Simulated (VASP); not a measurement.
Data:

```
TiSe2
1.0
    1.77011    -3.06592     0.00000
    1.77011     3.06592     0.00000
    0.00000     0.00000     6.55909
Ti Se
1 2
Direct
  0.00706   0.00706   0.00000
  0.33333   0.66667   0.23619
  0.66667   0.33333   0.76381
```

All values below come from PBE GGA, VASP's PBE PAW potentials (set 64) (plane waves; VASP). Run with 480 eV cut-off, 10×10×4 Γ-centred mesh, first-order Methfessel-Paxton smearing of 0.10 eV, potentials Ti_sv Se.

Without a dispersion term in the relaxation, distances and binding between the weakly bound layers, chains or molecules are unreliable, and so is what depends on them.

Question: What does the run give for the energy per atom (σ→0), largest force, band gap (on the k-mesh) with the smallest direct gap where there is one?

Answer: 
```yaml
band gap (on the k-mesh): none (metal, semimetal or under 0.01 eV)
energy per atom (σ→0): -6.069 eV/atom
largest_force: 0.064 eV/Å
```

Only differences to runs with the same potentials and settings are physical.

The compound is TiSe2 in the 1T layered structure. This cell was strained or had an atom moved on purpose.
